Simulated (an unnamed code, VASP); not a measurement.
# ZnOs2 (Os-Zn-Os stack, (111) layers) in two plane-wave programs

One calculation is typed for both programs; each brings its own data sets. How far apart do they land? The structure shown is the start of the unnamed-code relaxation below; VASP solves that cell, so the two are compared at the walk's first step.

Method: plane waves, with VASP 6.6.1 beside it; LDA, in the unnamed code.

**1. Starting point**

The cell holds 3 atoms: 2 Os and 1 Zn. Cell: a = 2.597 Å, b = 2.597 Å, c = 32.866 Å, α = 90.0°, β = 90.0°, γ = 120.0°. It derives from ZnOs2. Vacuum lies along c.

**2. The unnamed code: relaxation, LDA**

Unnamed-code runs on norm-conserving files, of PseudoDojo where its log says so.

The two programs are compared at the cell with which this relaxation starts, whose forces are those of its first step.

Input file input.yaml:

```yaml
crystal:
  lattice:
    - [2.5972964583, 0.0, 0.0]
    - [-1.2986482292, 2.249324714, 0.0]
    - [0.0, 0.0, 32.8662397607]
  atoms:
    - { symbol: Os, position: [0.0, 0.0, 0.1699352527] }
    - { symbol: Zn, position: [0.3333333333, 0.6666666667, 0.2363081404] }
    - { symbol: Os, position: [0.6666666667, 0.3333333333, 0.3026810281] }
  periodic: [true, true, false]
kpoints:
  mp_grid: { grid: [12, 12, 1] }
hamiltonian:
  xc: lda
  pseudopotentials: { kind: nc, accuracy: standard }
scf:
  occupations: { method: methfessel_paxton, width: 0.2 }
output:
  forces: true
  stress: true
  eigenvalues: true
  write_density: true
  write_potential: true
  elf: true
  volumetric_format: npy
relax:
  adjacent_minimum: "off"
  f_tol: 0.001
  max_steps: 60
  cell: { stress_2d_tol: 0.002 }
```

Command:

```bash
$ dft run input.yaml --threads 8 --pin off --max-ram 20480MiB --backend cpu --events-out ev --progress --plain --runs-dir out
```

Numbers of over 12 decimals in the logs are rounded to 6 here.

Log:

```text
Engine: dft, aarch64-unknown-linux-gnu
Pseudopotentials: kind: nc
Pseudopotential: Os, nc, valence charge 16, recommended cutoff 1006.821291 eV (normal), Os.nc.paw (PseudoDojo's, or run here from an input of PseudoDojo's; its table is named by hamiltonian.pseudopotentials.accuracy)
Pseudopotential: Zn, nc, valence charge 20, recommended cutoff 1142.878222 eV (normal), Zn.nc.paw (PseudoDojo's, or run here from an input of PseudoDojo's; its table is named by hamiltonian.pseudopotentials.accuracy)
Functional definition: SPW92
  exchange = slater_x
  correlation = pw_c
Crystal: 3 atoms, lattice volume = 192.010 Å³
Basis set: ecut = 1142.878222 eV, 16771 PW (Γ)
Bands: 32, of which v1, the nominal top of the filled ones, is band 26 counted from 1 (25 counted from 0)
Symmetry: 12 space group operations
Space group: P-3m1 (ITA 164), of the structure as read, at distance tolerance 5.8e-5 Å
k-points: 19 of 144
Non-local potential: Os, projectors of the file, l = 0: 2, l = 1: 2, l = 2: 2, l = 3: 2
Non-local potential: Zn, projectors of the file, l = 0: 2, l = 1: 2, l = 2: 2
Initial density: superposition of atomic densities (neutral atoms: chi_scale 0, normalization atom)
Initial wavefunctions: pseudopotential atomic-orbital guess
Functional: x = slater, c = lda
SCF iter   1: F=—  HF=-11194.754002 eV  |F-HF|=—  |Δ(HF+E_count)|=         —  Δρ=3.34e-2  dr2=3.18e0  ethr=3.10e-3  ⟨swp⟩=18.0  Hψ=5542  notcnv=0
preconditioner: auto → LDOS  [metal: Δε(μ)=0.053 eV  Ē_g=7.885 eV  σ=0.200 eV  W_gap=0.22  n_scr=22 (ndim 8)  ℏωp=14.2 eV  f_vac=0.736  D(μ)=3.41/eV (n_scr^D=18)  β→1.0]
SCF iter   2: F=—  HF=-11193.876276 eV  |F-HF|=—  |Δ(HF+E_count)|=   8.78e-1  S|Δr|=    0.00e0  Δρ=1.52e-2  dr2=3.29e-1  ethr=3.10e-3  ⟨swp⟩=3.5  Hψ=1411  notcnv=0  defer=17
SCF iter   3: F=—  HF=-11193.812545 eV  |F-HF|=—  |Δ(HF+E_count)|=   6.37e-2  S|Δr|=    0.00e0  Δρ=4.05e-3  dr2=1.97e-2  ethr=6.33e-4  ⟨swp⟩=3.7  Hψ=1644  notcnv=0  defer=16
SCF iter   4: F=—  HF=-11193.809208 eV  |F-HF|=—  |Δ(HF+E_count)|=   3.34e-3  S|Δr|=    0.00e0  Δρ=7.42e-4  dr2=7.09e-4  ethr=3.80e-5  ⟨swp⟩=3.4  Hψ=1517  notcnv=0  defer=16
SCF iter   5: F=—  HF=-11193.809140 eV  |F-HF|=—  |Δ(HF+E_count)|=   6.76e-5  S|Δr|=    0.00e0  Δρ=8.16e-5  dr2=9.71e-6  ethr=1.36e-6  ⟨swp⟩=3.9  Hψ=1498  notcnv=0  defer=16
SCF iter   6: F=—  HF=-11193.808059 eV  |F-HF|=—  |Δ(HF+E_count)|=   1.08e-3  S|Δr|=    0.00e0  Δρ=2.84e-5  dr2=2.61e-6  ethr=1.87e-8  ⟨swp⟩=4.3  Hψ=1684  notcnv=0  defer=16
iter 7 did not close the SCF: its close was put off until two iterations running show no level that it waits for move by more than its bar (scf_convergence_deferred on its scf_iter line)
SCF iter   7: F=-11193.808059 eV  HF=-11193.808059 eV  |F-HF|=1.04e-7  |Δ(HF+E_count)|=   3.64e-7  S|Δr|=    0.00e0  Δρ=6.01e-6  dr2=2.51e-8  ethr=1.92e-10  ⟨swp⟩=34.4  Hψ=10047  notcnv=0
iter 8 did not close the SCF: its close was put off until two iterations running show no level that it waits for move by more than its bar (scf_convergence_deferred on its scf_iter line)
SCF iter   8: F=-11193.808059 eV  HF=-11193.808059 eV  |F-HF|=7.51e-9  |Δ(HF+E_count)|=   1.03e-7  S|Δr|=    0.00e0  Δρ=1.49e-6  dr2=1.80e-9  ethr=4.83e-11  ⟨swp⟩=16.3  Hψ=6225  notcnv=0
SCF iter   9: F=-11193.808059 eV  HF=-11193.808059 eV  |F-HF|=5.24e-10  |Δ(HF+E_count)|=   7.98e-9  S|Δr|=    0.00e0  Δρ=2.31e-7  dr2=4.93e-11  ethr=3.46e-12  ⟨swp⟩=13.8  Hψ=5700  notcnv=0
SCF 1 converged in 9 iterations: F = -11193.808059 eV  dr2 = 4.93e-11
relax step   1: F+E_penalty+E_count = -11193.80805902 eV  Δ(F+E_penalty+E_count) = +0.000e0 eV  max|allowed force component| = 2.196e-3 eV/Å  Δτ_max = 0.0000 Å  P = -0.400 N/m  Ω = 192.010 Å³  fix = [c, alpha, beta]  reactions: c -0.000 N/m  (9 SCF iters, dr2 threshold 1.00e-7 eV, accepted)
[...]
relax step   3: F+E_penalty+E_count = -11193.80816100 eV  Δ(F+E_penalty+E_count) = -2.621e-5 eV  max|allowed force component| = 8.953e-4 eV/Å  Δτ_max = 0.0001 Å  P = -0.004 N/m  Ω = 191.765 Å³  energy of the carried Pulay correction = +6.622e-6 eV  fix = [c, alpha, beta]  reactions: c -0.000 N/m  (4 SCF iters, dr2 threshold 6.70e-8 eV, accepted)
[...]
relax step   4: F+E_penalty+E_count = -11193.80816110 eV  Δ(F+E_penalty+E_count) = -1.006e-7 eV  max|allowed force component| = 3.573e-5 eV/Å  Δτ_max = 0.0001 Å  P = -0.000 N/m  Ω = 191.765 Å³  energy of the carried Pulay correction = +6.628e-6 eV  fix = [c, alpha, beta]  reactions: c -0.000 N/m  (5 SCF iters, dr2 threshold 1.53e-11 eV, accepted)
[...]
relax step   5: F+E_penalty+E_count = -11193.80815527 eV  Δ(F+E_penalty+E_count) = +5.833e-6 eV  max|allowed force component| = 3.604e-5 eV/Å  Δτ_max = 0.0000 Å  P = -0.000 N/m  Ω = 191.765 Å³  fix = [c, alpha, beta]  reactions: c -0.000 N/m  stress off target by 1.67e-4 N/m on what of the cell is left free  SCF on the basis re-selected at this cell (its energy is not comparable with the rows above)  (8 SCF iters)
basis re-selected at this cell: Δ(F+E_penalty+E_count) = +5.833e-6 eV, ΔP = -0.000 N/m vs the last step (what re-selecting the basis moved, of the pressure what is left beyond the Pulay correction that the steps carried, after the strain that the cell walked since its last selection, with what the two solves' SCF thresholds leave and, on support functions, any second-order correction that the steps lacked; it is no m [...]
SCF converged after 8 iterations
Stability not checked: this state was not tested for a lower state beside it, because cold or Methfessel-Paxton smearing, or corrected tetrahedra, fill the levels in a way that the test cannot read (fill_not_monotonic; see scf.lower_state_search)
Free energy (F): -11193.808155 eV
Harris-Foulkes:  -11193.808155 eV  (|F-HF|=2.91e-11)
Internal energy: -11193.803575 eV  (E = F + TS)
E sigma→0 (E₀):  -11193.807010 eV
Entropy (-TS):   -0.004581 eV (-1.527 meV/atom)
Fermi energy:    -5.922424 eV
Step filling:    the computed levels leave a gap of 0.0225 eV = 0.1 smearing widths at the electron count; against every level under it full and every level over it empty, smearing changes F+E_penalty+E_count by -4.475 meV and its σ→0 estimate by -3.329 meV
--- Per-component energies (eV) ---
  E_band       = -2065.730044
  E_kinetic    = 4029.397191
  E_local      = -266536.655269  (includes V_loc(G=0)·N_el)
  E_nonlocal   = -1010.690224
  E_hartree    = 131454.747099
  E_xc         = -1719.739946
  E_vxc        = -1457.275938  (∫ρ·V_xc dr)
  E_ewald      = 122589.137574
  E_smearing   = -0.004581  (= −TS)
  E_closure    = -0.000000  (closes the sum)
  Σ components = -11193.808155   (vs F -11193.808155, Δ=0.00e0)
--- Forces (eV/Å), atoms counted from 1 ---
  atom   1  Os     0.00000000    -0.00000000    -0.00003604
  atom   2  Zn     0.00000000    -0.00000000     0.00000000
  atom   3  Os    -0.00000000     0.00000000     0.00003604
  max |Σ_I F_I| component: 9.25e-18 eV/Å
--- 2D stress c σ (N/m, compression-positive) ---
       -0.000167      -0.000000      -0.000000
       -0.000000      -0.000167       0.000000
       -0.000000       0.000000      -0.000000
  P = ½ c Tr σ = -0.0002 N/m
--- Band table (eV; the first three rows and the last of 19) ---
  k-point 0: bands = [... 22 lower, -8.1382, -8.0842, -8.0842, -7.2597, -6.2228, -4.5033, -4.5033, -4.4275, ... 2 higher]
  k-point 1: bands = [... 22 lower, -8.3314, -7.8465, -7.7947, -7.3652, -6.7838, -4.6095, -4.5974, -4.5171, ... 2 higher]
  k-point 2: bands = [... 22 lower, -8.6886, -7.7180, -7.6660, -6.9995, -6.9519, -4.8523, -4.7478, -4.6623, ... 2 higher]
  k-point 18: bands = [... 22 lower, -8.4847, -8.4758, -8.4757, -6.6566, -6.6566, -2.1950, -2.1950, -1.1584, ... 2 higher]
--- Relaxed structure (4 steps of the walk, 4 accepted, 1 SCFs on fresh bases) ---
  F+E_penalty+E_count = -11193.80815527 eV   max|allowed force component| = 3.604e-5 eV/Å   (the final SCF, on the basis selected at the relaxed cell)
  cell:  # Å, volume = 191.7649 Å³
    - [2.595639, 2.8848932090779757e-11, 0]
    - [-1.297819, 2.247889, 0]
    - [0, 0, 32.8662397607]
  atoms:
    - { symbol: Os, position: [0, 0, 0.169904] }
    - { symbol: Zn, position: [0.333333, 0.666667, 0.236308] }
    - { symbol: Os, position: [0.666667, 0.333333, 0.302713] }
```

Wall time 25 s (8 threads of Arm Neoverse V2, shared host); peak memory 1.6 GiB.

**3. VASP: single point, LDA, start cell**

The same cell, functional (in two slightly different forms), mesh and smearing now go to VASP, with its own data sets.

Lines of VASP's logs that name or quote its potential files are left out.

Input file INCAR:

```
SYSTEM = ZnOs2
ALGO = Fast
DIPOL = 0.5 0.5 0.236
EDIFF = 1E-6
ENCUT = 520
IDIPOL = 3
ISIF = 2
ISMEAR = 1
LASPH = .TRUE.
LCHARG = .TRUE.
LDIPOL = .TRUE.
LELF = .TRUE.
LREAL = .FALSE.
LVACPOTAV = .TRUE.
LVHAR = .TRUE.
LWAVE = .FALSE.
NBANDS = 21
NELM = 60
PREC = Accurate
SIGMA = 0.2
```

Input file POSCAR:

```
ZnOs2
1.0
    2.5972964583      0.0000000000      0.0000000000
   -1.2986482292      2.2493247140      0.0000000000
    0.0000000000      0.0000000000     32.8662397607
Os Zn
2 1
Direct
    0.0000000000      0.0000000000      0.1699352527
    0.6666666667      0.3333333333      0.3026810281
    0.3333333333      0.6666666667      0.2363081404
```

Input file KPOINTS:

```
k-points
0
G
  12 12 1
  0 0 0
```

The projector-augmented-wave data sets are Os and Zn (LDA family, release 64).

Command:

```bash
$ mpirun -np 1 vasp_std > vasp.out
```

Log:

```text
[banner, memory and clock lines left out]
POSCAR found type information on POSCAR OsZn
 POSCAR found :  2 types and       3 ions
 LDA part: xc-table for (Slater(with rela. corr.)+CA(PZ))
 , standard interpolation
 POSCAR, INCAR and KPOINTS ok, starting setup
 FFT: planning ... GRIDC
 FFT: planning ... GRID_SOFT
 FFT: planning ... GRID
 WAVECAR not read
 entering main loop
N       E                     dE             d eps       ncg     rms          rms(c)
DAV:   1     0.185987112678E+03    0.18599E+03   -0.11411E+04   798   0.112E+03
DAV:   2    -0.955226472023E+01   -0.19554E+03   -0.18103E+03  1067   0.291E+02
DAV:   3    -0.252430306759E+02   -0.15691E+02   -0.15093E+02  1011   0.875E+01
DAV:   4    -0.257122907864E+02   -0.46926E+00   -0.45535E+00   978   0.148E+01
DAV:   5    -0.257216548050E+02   -0.93640E-02   -0.93517E-02  1041   0.149E+00    0.277E+01
RMM:   6    -0.245114051462E+02    0.12102E+01   -0.17720E+00   863   0.120E+01    0.117E+01
RMM:   7    -0.242669192351E+02    0.24449E+00   -0.10422E+00   891   0.610E+00    0.172E+00
RMM:   8    -0.242460581529E+02    0.20861E-01   -0.13222E-01   965   0.364E+00    0.204E+00
RMM:   9    -0.242429347930E+02    0.31234E-02   -0.28360E-02  1000   0.149E+00    0.469E-01
RMM:  10    -0.242413359549E+02    0.15988E-02   -0.44632E-03   927   0.625E-01    0.513E-01
RMM:  11    -0.242413366157E+02   -0.66074E-06   -0.68748E-04  1010   0.159E-01    0.297E-01
RMM:  12    -0.242413316082E+02    0.50075E-05   -0.28142E-04   913   0.103E-01    0.165E-01
RMM:  13    -0.242413251603E+02    0.64479E-05   -0.36954E-05  1001   0.528E-02    0.597E-02
RMM:  14    -0.242413382213E+02   -0.13061E-04   -0.10990E-05   912   0.171E-02    0.348E-02
RMM:  15    -0.242413530627E+02   -0.14841E-04   -0.39404E-06   728   0.112E-02    0.749E-03
RMM:  16    -0.242413731378E+02   -0.20075E-04   -0.26737E-06   692   0.598E-03    0.100E-02
RMM:  17    -0.242413868727E+02   -0.13735E-04   -0.12990E-06   648   0.394E-03    0.871E-03
RMM:  18    -0.242413970371E+02   -0.10164E-04   -0.92620E-07   608   0.324E-03    0.475E-03
RMM:  19    -0.242414001550E+02   -0.31179E-05   -0.96371E-08   414   0.177E-03    0.210E-03
RMM:  20    -0.242414037310E+02   -0.35760E-05   -0.19418E-07   460   0.178E-03    0.223E-03
RMM:  21    -0.242414047277E+02   -0.99675E-06   -0.31398E-08   318   0.136E-03
   1 F= -.24241405E+02 E0= -.24239809E+02  d E =-.478728E-02
[... lines that VASP prints between these steps are left out, but for these:]
|                                                                             |
|           W    W    AA    RRRRR   N    N  II  N    N   GGGG   !!!           |
|           W    W   A  A   R    R  NN   N  II  NN   N  G    G  !!!           |
|           W    W  A    A  R    R  N N  N  II  N N  N  G       !!!           |
|           W WW W  AAAAAA  RRRRR   N  N N  II  N  N N  G  GGG   !            |
|           WW  WW  A    A  R   R   N   NN  II  N   NN  G    G                |
|           W    W  A    A  R    R  N    N  II  N    N   GGGG   !!!           |
|                                                                             |
|     Did not find any points to average over, which means that no vacuum     |
|     field-free region was found. Please increase the size of  your cell     |
|     in the dimension of the dipole correction to obtain accurate            |
|     workfunction values.                                                    |
|                                                                             |
```

[end of part 1 of 2]

[Lines on the potential files, build, host, timing and source positions are cut from VASP's logs without a mark.]

[Logs are printed without paths, hosts, clocks, repeated set-up lines and the standing remarks that a program may print on its own settings, such as how far it seeks lower states.]

[Hosts, paths, dates, database ids (printed as entryN), source tags and the programs' standing remarks are cut or masked in the printed files.]

[VASP runs that did not converge can be left out without a line of their own.]
